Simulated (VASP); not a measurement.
# CuRh5 in VASP: single point with PBE

Aim: the single point of CuRh5 with PBE.

All numbers are computed with VASP 6.6.1; they aren't measurements. Logs are shortened: lines on timing, memory, paths and dates and some standing lists are left out, and cuts for length are marked.

### 1 The slab as given

The cell holds a slab with vacuum, 6 atoms: a = 2.687 Å, b = 2.687 Å, c = 27.776 Å, α = 90.00°, β = 90.00°, γ = 60.00°.

The cell was built by a generator and needn't be a form met in nature.

### 2 Single point, PBE

File INCAR:

```
SYSTEM = CuRh5
  ALGO = Normal
  DIPOL = 0.5 0.5 0.499
  EDIFF = 1E-7
  ENCUT = 520
  GGA = PE
  IDIPOL = 3
  ISIF = 2
  ISMEAR = -1
  LASPH = .True.
  LCHARG = .False.
  LDIPOL = .True.
  LREAL = .False.
  LWAVE = .False.
  NBANDS = 52
  NELM = 80
  PREC = Accurate
  SIGMA = 0.1
```

File KPOINTS:

```
k-points
0
Gamma
  12 12 1
  0 0 0
```

File POSCAR:

```
CuRh5
1.0
    2.6870057685      0.0000000000      0.0000000000
    1.3435028843      2.3270152556      0.0000000000
    0.0000000000      0.0000000000     27.7757240917
Rh Cu
5 1
Direct
    0.6666666667      0.6666666667      0.2988220927
    0.0000000000      0.0000000000      0.3778094493
    0.3333333333      0.3333333333      0.4567968059
    0.6666666667      0.6666666667      0.5371309524
    0.0000000000      0.0000000000      0.6157135233
    0.0000000000      0.0000000000      0.7052091515
```

Potentials or basis: VASP PAW PBE potentials, release 64 (Rh_pv, Cu).

The run is started by

```bash
cat potpaw_PBE.64/Rh_pv/POTCAR potpaw_PBE.64/Cu/POTCAR > POTCAR
mpirun -np 1 vasp_std > vasp.out
```

OUTCAR:

```text
SYSTEM = CuRh5
   EDIFF = 1E-7
   ENCUT = 520
   GGA = PE
   ISIF = 2
   ISMEAR = -1
   LASPH = .True.
   LREAL = .False.
   NELM = 80
   PREC = Accurate

 ion  position               nearest neighbor table
   1  0.667  0.667  0.299-   2 2.69   2 2.69   2 2.69
   2  0.000  0.000  0.378-   3 2.69   1 2.69   3 2.69   1 2.69   3 2.69   1 2.69
   3  0.333  0.333  0.457-   2 2.69   2 2.69   2 2.69   4 2.72   4 2.72   4 2.72
   4  0.667  0.667  0.537-   5 2.68   5 2.68   5 2.68   3 2.72   3 2.72   3 2.72
   5  0.000  0.000  0.616-   6 2.49   4 2.68   4 2.68   4 2.68
   6  0.000  0.000  0.705-   5 2.49

  LATTYP: Found a hexagonal cell.
 ALAT       =     2.6870057685
 C/A-ratio  =    10.3370541356

  Lattice vectors:

 A1 = (  -1.3435028843,  -2.3270152556,   0.0000000000)
 A2 = (   2.6870057685,   0.0000000000,   0.0000000000)
 A3 = (   0.0000000000,   0.0000000000,  27.7757240917)

Analysis of symmetry for initial positions (statically):
=====================================================================
 Subroutine PRICEL returns:
 Original cell was already a primitive cell.

 Routine SETGRP: Setting up the symmetry group for a
 hexagonal supercell.

 Subroutine GETGRP returns: Found  6 space group operations
 (whereof  6 operations were pure point group operations)
 out of a pool of 24 trial point group operations.

The static configuration has the point symmetry C_3v.

Analysis of symmetry for dynamics (positions and initial velocities):
=====================================================================
 Subroutine PRICEL returns:
 Original cell was already a primitive cell.

 Routine SETGRP: Setting up the symmetry group for a
 hexagonal supercell.

 Subroutine GETGRP returns: Found  6 space group operations
 (whereof  6 operations were pure point group operations)
 out of a pool of 24 trial point group operations.

The dynamic configuration has the point symmetry C_3v.

 Subroutine INISYM returns: Found  6 space group operations
 (whereof  6 operations are pure point group operations),
 and found     1 'primitive' translations

----------------------------------------------------------------------------------------

                                     Primitive cell

  volume of cell :     173.6734

  direct lattice vectors                    reciprocal lattice vectors
     2.687005769  0.000000000  0.000000000     0.372161464 -0.214867521  0.000000000
     1.343502884  2.327015256  0.000000000     0.000000000  0.429735043  0.000000000
     0.000000000  0.000000000 27.775724092     0.000000000  0.000000000  0.036002662

  length of vectors
     2.687005769  2.687005768 27.775724092     0.429735043  0.429735043  0.036002662

  position of ions in fractional coordinates (direct lattice)
     0.666666667  0.666666667  0.298822093
     0.000000000  0.000000000  0.377809449
     0.333333333  0.333333333  0.456796806
     0.666666667  0.666666667  0.537130952
     0.000000000  0.000000000  0.615713523
     0.000000000  0.000000000  0.705209152

  ion indices of the primitive-cell ions
   primitive index   ion index
                 1           1
                 2           2
                 3           3
                 4           4
                 5           5
                 6           6

----------------------------------------------------------------------------------------

 KPOINTS: k-points

Automatic generation of k-mesh.
 Grid dimensions read from file:
 generate k-points for:   12   12    1

 Generating k-lattice:

  Cartesian coordinates                     Fractional coordinates (reciprocal lattice)
     0.031013455 -0.017905627  0.000000000     0.083333333  0.000000000  0.000000000
     0.000000000  0.035811254  0.000000000     0.000000000  0.083333333  0.000000000
     0.000000000  0.000000000  0.036002662     0.000000000  0.000000000  1.000000000

  Length of vectors
     0.035811254  0.035811254  0.036002662

  Shift w.r.t. Gamma in fractional coordinates (k-lattice)
     0.000000000  0.000000000  0.000000000

 Subroutine IBZKPT returns following result:
 ===========================================

 Found     19 irreducible k-points:

 Following reciprocal coordinates:
            Coordinates               Weight
  0.000000  0.000000  0.000000      1.000000
  0.083333 -0.000000  0.000000      6.000000
  0.166667 -0.000000  0.000000      6.000000
  0.250000  0.000000  0.000000      6.000000
  0.333333  0.000000  0.000000      6.000000
  0.416667 -0.000000  0.000000      6.000000
[... 11 lines left out ...]
 -0.416667  0.250000  0.000000     12.000000
 -0.333333  0.333333  0.000000      2.000000
   k-points           NKPTS =     19   k-points in BZ     NKDIM =     19   number of bands    NBANDS=     52
   number of dos      NEDOS =    301   number of ions     NIONS =      6
   total plane-waves  NPLWV =  84000
   dimension x,y,z NGX =    20 NGY =   20 NGZ =  210
   dimension x,y,z NGXF=    40 NGYF=   40 NGZF=  420
   ions per type =               5   1
   NGX,Y,Z   is equivalent  to a cutoff of  12.37, 12.37, 12.57 a.u.
   NGXF,Y,Z  is equivalent  to a cutoff of  24.75, 24.75, 25.14 a.u.
 SYSTEM =  CuRh5
   PREC   = accura    normal or accurate (medium, high low for compatibility)
   ISTART =      0    job   : 0-new  1-cont  2-samecut
   ICHARG =      2    charge: 1-file 2-atom 10-const
   ISPIN  =      1    spin polarized calculation?
   LNONCOLLINEAR =      F non collinear calculations
   LSORBIT =      F    spin-orbit coupling
   LASPH  =      T    aspherical Exc in radial PAW
   ENCUT  =  520.0 eV  38.22 Ry    6.18 a.u.   5.00  5.00 51.64*2*pi/ulx,y,z
   NELM   =     80;   NELMIN=  2; NELMDL= -5     # of ELM steps
   EDIFF  = 0.1E-06   stopping-criterion for ELM
   LREAL  =      F    real-space projection
   EDIFFG = 0.1E-05   stopping-criterion for IOM
   NSW    =      0    number of steps for IOM
   IBRION =     -1    ionic relax: 0-MD 1-quasi-New 2-CG
   NFREE  =      0    steps in history (QN), initial steepest desc. (CG)
   ISIF   =      2    stress and relaxation
   ISYM   =      2    0-nonsym 1-usesym 2-fastsym
   POTIM  = 0.5000    time-step for ionic-motion
   TEBEG  =    0.0;   TEEND  =   0.0 temperature during run
   PSTRESS=    0.0 pullay stress
   NELECT =      86.0000    total number of electrons
   NUPDOWN=      -1.0000    fix difference up-down
   EMIN   =  10.00;   EMAX   =-10.00  energy-range for DOS
   EFERMI =   0.00;   METHOD = LEGACY
   ISMEAR =    -1;   SIGMA  =   0.10  broadening in eV -4-tet -1-fermi 0-gaus
   EFERMI_NEDOS =   21; number of points for ismear=-14 and -15
   IALGO  =     38    algorithm
   IMIX   =      4    mixing-type and parameters
     AMIX     =   0.40;   BMIX     =  1.00
     AMIX_MAG =   1.60;   BMIX_MAG =  1.00
  volume/ion in A,a.u.               =      28.95       195.33
  Fermi-wavevector in a.u.,A,eV,Ry     =   1.295179  2.447534 22.823631  1.677490
  Thomas-Fermi vector in A             =   2.426715
   LORBIT       =      0    0 simple, 1 ext, 2 COOP (PROOUT), +10 PAW based schemes
   GGA     = PE    functional components
   LHFCALC =     F    Hartree Fock is set to
   AEXX    =    0.0000 exact exchange contribution
   IVDW    =     0    specifies the selected vdW correction
   LEPSILON=     F    determine dielectric tensor
   LRPA    =     F    only Hartree local field effects (RPA)
 non-spin polarized calculation
  energy-cutoff  :      520.00
  volume of cell :      173.67
 maximum number of plane-waves:      4767
   NGX =  9   NGY =  9   NGZ =103

 dipolmoment           0.000000      0.000000      0.003438 electrons x Angstroem

 number of electron      86.0000028 magnetization

 dipolmoment           0.000000      0.000000     -0.019791 electrons x Angstroem

 Free energy of the ion-electron system (eV)
  ---------------------------------------------------
  ext. energy  EPLUGINS =         0.00000000
  ---------------------------------------------------
  free energy    TOTEN  =       -38.29312044 eV

  energy without entropy =      -38.01862518  energy(sigma->0) =      -38.15587281

 E-fermi :   2.6193     XC(G=0):  -7.2143

 val. band max:        2.5941193717   @ k =  -0.4167   0.2500   0.0000
 cond. band min:       2.6255046529   @ k =   0.3333   0.0000   0.0000
 fundamental gap:      0.0313852812
 Fermi energy:         2.6192636949

 k-point     1 :       0.0000    0.0000    0.0000
  band No.  band energies     occupation
      1     -44.4123      2.00000
      2     -44.2174      2.00000
      3     -43.9401      2.00000
      4     -43.8538      2.00000
      5     -43.8538      2.00000
      6     -43.8304      2.00000
[... 44 lines left out ...]
     51       3.0885      0.01816
     52       3.4371      0.00056

 k-point     2 :       0.0833   -0.0000    0.0000
  band No.  band energies     occupation
      1     -44.3996      2.00000
      2     -44.2130      2.00000
      3     -43.9557      2.00000
      4     -43.8887      2.00000
      5     -43.8644      2.00000
      6     -43.8572      2.00000
[... 44 lines left out ...]
     51       3.7501      0.00002
     52       4.6808      0.00000

 k-point     3 :       0.1667   -0.0000    0.0000
  band No.  band energies     occupation
      1     -44.3652      2.00000
      2     -44.2057      2.00000
      3     -44.0320      2.00000
      4     -43.9856      2.00000
      5     -43.9049      2.00000
      6     -43.8933      2.00000
[... 44 lines left out ...]
     51       4.9237      0.00000
     52       6.1858      0.00000
[... 771 lines left out ...]
 k-point    18 :      -0.4167    0.2500    0.0000
  band No.  band energies     occupation
      1     -44.3594      2.00000
      2     -44.3175      2.00000
      3     -44.2969      2.00000
      4     -44.2044      2.00000
      5     -44.1593      2.00000
      6     -44.1340      2.00000
[... 44 lines left out ...]
     51       9.6375      0.00000
     52      10.0867      0.00000

 k-point    19 :      -0.3333    0.3333    0.0000
  band No.  band energies     occupation
      1     -44.3063      2.00000
      2     -44.2881      2.00000
      3     -44.2805      2.00000
      4     -44.2323      2.00000
      5     -44.2059      2.00000
      6     -44.2000      2.00000
[... 44 lines left out ...]
     51       9.7518      0.00000
     52      10.1912      0.00000

------------------------ aborting loop because EDIFF is reached ----------------------------------------

 vacuum level on the upper side and lower side of the slab       (xc-potential included)        -0.365         0.219

  FORCE on cell =-STRESS in cart. coord.  units (eV):
  Direction    XX          YY          ZZ          XY          YZ          ZX
  --------------------------------------------------------------------------------------
  -------------------------------------------------------------------------------------
  Total       -1.0139398     -1.0139398      0.1367770     -0.0000000      0.0000000     -0.0000000
  in kB       -9.3538311     -9.3538311      1.2617994     -0.0000000      0.0000000     -0.0000000
  external PRESSURE =      -5.8152876 kB  Pullay stress =       0.0000000 kB

 VOLUME and BASIS-vectors are now :
 -----------------------------------------------------------------------------
  energy-cutoff  :      520.00
  volume of cell :      173.67
      direct lattice vectors                 reciprocal lattice vectors
     2.687005769  0.000000000  0.000000000     0.372161464 -0.214867521  0.000000000
     1.343502884  2.327015256  0.000000000     0.000000000  0.429735043  0.000000000
     0.000000000  0.000000000 27.775724092     0.000000000  0.000000000  0.036002662

 POSITION                                       TOTAL-FORCE (eV/Angst)
 -----------------------------------------------------------------------------------
      2.68701      1.55134      8.30000         0.000000      0.000000      0.046991
      0.00000      0.00000     10.49393        -0.000000     -0.000000     -0.149688
      1.34350      0.77567     12.68786        -0.000000     -0.000000      0.096141
      2.68701      1.55134     14.91920         0.000000      0.000000      0.002072
      0.00000      0.00000     17.10189        -0.000000     -0.000000     -0.008603
      0.00000      0.00000     19.58769        -0.000000     -0.000000      0.013087
 -----------------------------------------------------------------------------------
    total drift:                               -0.000001     -0.000000     -0.001208

  FREE ENERGIE OF THE ION-ELECTRON SYSTEM (eV)
  ---------------------------------------------------
  free  energy   TOTEN  =       -38.2931204446 eV

  energy  without entropy=      -38.0186251818  energy(sigma->0) =      -38.15587281

 vacuum level on the upper side and lower side of the slab         7.180         7.743
```

Run time: 5.6 min. Hardware: 1 thread of Intel Xeon 6975P-C (Granite Rapids), shared host; peak memory 0.35 GiB.

What came out:

- Free energy: -38.2931 eV
- Largest force: 0.150 eV/Å
- Band gap on the k mesh: none (metal or under the smearing width)

Forces in eV/Å, atoms in the order of the input:
```
Rh   0.000  0.000  0.047
Rh   0.000  0.000 -0.150
Rh   0.000  0.000  0.096
Rh   0.000  0.000  0.002
Rh   0.000  0.000 -0.009
Cu   0.000  0.000  0.013
```
